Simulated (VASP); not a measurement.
All values below come from r2SCAN meta-GGA, VASP's PBE PAW potentials (set 64) (plane waves; VASP).

Gaps are without spin-orbit coupling.

| Item | Value |
|---|---|
| volume per atom | 11.00 Å³/atom |
| band gap (over mesh and band path) | 3.87 eV |
| smallest direct gap (over mesh and band path) | 4.27 eV |

Task: Which relaxed crystal gives these values?
(A) Mg2Si, Fm-3m (225)
(B) NaBr, Fm-3m (225)
(C) SnS, Pnma (62)
(D) ZrO2, Fm-3m (225)

Result: D, ZrO2, Fm-3m (225)
